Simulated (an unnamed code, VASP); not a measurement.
# AlGaN2 (GaN/AlN (0001) stack, 7 and 7 bilayers, on GaN): VASP beside the unnamed code, part 2 of 2

Aim: how closely do two programs agree when they are given the same cell, functional and k mesh? The structure shown is the start of the unnamed-code relaxation below; VASP solves that cell, so the two are compared at the walk's first step.

VASP 6.6.1 and the unnamed code.

So far: Starting point; the unnamed code: relaxation, PBE.

**3. VASP: single point, PBE, start cell**

Level of this step: PBE; plane waves and PAW (Ga_d, N, Al) (VASP).

The same cell, functional, mesh and smearing now go to VASP, with its own data sets.

Lines of VASP's logs that name or quote its potential files are left out.

File INCAR:

```
SYSTEM = AlGaN2
PREC = Accurate
ENCUT = 520
EDIFF = 1E-06
NELM = 120
ISMEAR = -1
SIGMA = 0.025
LREAL = Auto
ALGO = Normal
GGA = PE
NBANDS = 448
LORBIT = 11
LWAVE = .FALSE.
LCHARG = .FALSE.
ISIF = 2
LASPH = .TRUE.
GGA_COMPAT = .FALSE.
EFERMI = MIDGAP
KPAR = 4
```

File POSCAR:

```
AlGaN2
1.0
    6.4400000000      0.0000000000      0.0000000000
   -3.2200000000      5.5772000000      0.0000000000
    0.0000000000      0.0000000000     35.8400000000
Ga N Al
28 56 28
Direct
    0.1699861994      0.3320842000      0.0178710937
    0.9976421860      0.9952843721      0.0913895089
    0.1674911764      0.3326221043      0.1639592634
    0.9985991724      0.9958939970      0.2378599330
    0.1646065737      0.3294305386      0.3101004464
    0.9997197741      0.0028867532      0.3826813616
    0.1658224468      0.3372660116      0.4572098214
    0.1654214530      0.8317435272      0.0177287946
    0.0021877293      0.5018288747      0.0909486607
    0.1730990895      0.8356702288      0.1639202009
    0.9989796935      0.4961270889      0.2373688616
    0.1700572762      0.8321021301      0.3101506696
    0.9973693861      0.5004841139      0.3833789062
    0.1646149418      0.8310621817      0.4567410714
    0.6630759162      0.3311518325      0.0175195312
    0.4976312576      0.9996413971      0.0913588170
    0.6660626517      0.3343613283      0.1641908482
    0.4977874002      0.0019723159      0.2370591518
    0.6680914442      0.3311518325      0.3094112723
    0.5023711446      0.0003944632      0.3826702009
    0.6668890242      0.3354550671      0.4565987723
    0.6668176021      0.8345047694      0.0178794643
    0.5007961329      0.5016854336      0.0914787946
    0.6701509618      0.8335006813      0.1638504464
    0.5018426442      0.5037474001      0.2373688616
    0.6647760146      0.8321917808      0.3092996652
    0.4955892458      0.4994083052      0.3836886161
    0.6647253636      0.8357240192      0.4566796875
    0.1665500164      0.3312056229      0.0730998884
    0.0005547988      0.9983145664      0.1461300223
[... 76 atom lines left out ...]
    0.6671974327      0.8328731263      0.5969893973
    0.5017028926      0.5037474001      0.6668889509
    0.6702186943      0.8341640967      0.7367996652
    0.4986266790      0.5008247866      0.8071902902
    0.6679799220      0.8331958689      0.8759905134
    0.4997081875      0.5006275550      0.9461411830
```

File KPOINTS:

```
Automatic mesh
0
Gamma
3 3 1
0 0 0
```

The projector-augmented-wave data sets are Ga_d, N and Al (PBE family, release 64).

The run is started by

```bash
$ mpirun -np 16 vasp_std
```

Numbers of over 12 decimals in the logs are rounded to 6 here.

Log:

```text
[banner, memory and clock lines left out]
running   16 mpi-ranks, on    1 nodes
[...]
|                                                                             |
|           W    W    AA    RRRRR   N    N  II  N    N   GGGG   !!!           |
|           W    W   A  A   R    R  NN   N  II  NN   N  G    G  !!!           |
|           W    W  A    A  R    R  N N  N  II  N N  N  G       !!!           |
|           W WW W  AAAAAA  RRRRR   N  N N  II  N  N N  G  GGG   !            |
|           WW  WW  A    A  R   R   N   NN  II  N   NN  G    G                |
|           W    W  A    A  R    R  N    N  II  N    N   GGGG   !!!           |
|                                                                             |
|     For optimal performance we recommend to set                             |
|       NCORE = 2 up to number-of-cores-per-socket                            |
|     NCORE specifies how many cores store one orbital (NPAR=cpu/NCORE).      |
|     This setting can greatly improve the performance of VASP for DFT.       |
|     The default, NCORE=1 might be grossly inefficient on modern             |
|     multi-core architectures or massively parallel machines. Do your        |
|     Unfortunately you need to use the default for GW and RPA                |
|     calculations (for HF NCORE is supported but not extensively tested      |
|     yet).                                                                   |
|                                                                             |

 LDA part: xc-table for (Slater+PW92), standard interpolation
 POSCAR, INCAR and KPOINTS ok, starting setup
[...]
entering main loop
       N       E                     dE             d eps       ncg     rms          rms(c)
DAV:   1     0.122492915919E+05    0.12249E+05   -0.25546E+05  4488   0.243E+03
DAV:   2     0.268050002815E+04   -0.95688E+04   -0.90395E+04  4480   0.722E+02
DAV:   3    -0.417823154562E+03   -0.30983E+04   -0.28598E+04  6000   0.282E+02
DAV:   4    -0.847566463050E+03   -0.42974E+03   -0.42321E+03  6048   0.109E+02
[...]
DAV:  19    -0.755305182601E+03    0.13530E-04   -0.60146E-05  6712   0.421E-02    0.824E-03
DAV:  20    -0.755305183756E+03   -0.11550E-05   -0.28772E-05  5416   0.174E-02    0.403E-03
DAV:  21    -0.755305184188E+03   -0.43189E-06   -0.52107E-06  4472   0.104E-02
   1 F= -.75530518E+03 E0= -.75530518E+03  d E =-.832664E-16
```

OUTCAR, selected parts (step 3):

```text
  FREE ENERGIE OF THE ION-ELECTRON SYSTEM (eV)
  ---------------------------------------------------
  free  energy   TOTEN  =      -755.3051841879 eV

  energy  without entropy=     -755.3051841879  energy(sigma->0) =     -755.30518419
```

The run ends at a pressure of -4.53 GPa, with forces up to 0.97 eV/Å.

**4. Comparison**

Known differences besides the potentials themselves: the cutoff is 420 eV in the unnamed code and 520 eV in VASP (PREC = Accurate, projectors in real space). Total energies have different zeros and are not compared.

Forces on 10 of the 112 atoms, those with the largest forces and the largest differences (eV/Å; atoms numbered as in POSCAR):

| atom | unnamed code x, y, z | VASP x, y, z |
| --- | --- | --- |
| Ga7 | 0.390, -0.540, -0.608 | 0.385, -0.536, -0.608 |
| N36 | 0.495, -0.019, -0.826 | 0.496, -0.019, -0.832 |
| N56 | -0.278, -0.077, -0.171 | -0.275, -0.076, -0.190 |
| N59 | -0.448, -0.006, 0.621 | -0.445, -0.007, 0.620 |
| N61 | -0.686, 0.536, -0.378 | -0.679, 0.529, -0.371 |
| N63 | -0.325, 0.197, 0.543 | -0.325, 0.198, 0.561 |
| N65 | -0.389, -0.038, -0.816 | -0.390, -0.037, -0.819 |
| N77 | -0.072, -0.276, 0.727 | -0.072, -0.276, 0.743 |
| N84 | 0.435, 0.106, 0.029 | 0.432, 0.102, 0.012 |
| Al106 | 0.188, -0.149, -0.807 | 0.187, -0.146, -0.807 |

The forces differ by 3.8 meV/Å r.m.s., which is 1.3 % of the r.m.s. force of 0.284 eV/Å (both taken over all components).

**5. Outcome**

```
r.m.s. force difference (single point, PBE, start cell) : 1.3 % of the r.m.s. force
```

What this shows: The r.m.s. force difference is 1.3 % of the r.m.s. force (single point, PBE, start cell), within the 3 % picked in this series as the mark of a large difference. VASP runs on this material, other cells and data sets included, that failed, so that no pair exists: single point, PBE (timeout). How closely two codes agree says nothing of how well the functional describes the real material.

[Lines on the potential files, build, host, timing and source positions are cut from VASP's logs without a mark.]

[Logs are printed without paths, hosts, clocks, repeated set-up lines and the standing remarks that a program may print on its own settings, such as how far it seeks lower states.]

[Hosts, paths, dates, database ids (printed as entryN), source tags and the programs' standing remarks are cut or masked in the printed files.]

[VASP runs that did not converge can be left out without a line of their own.]
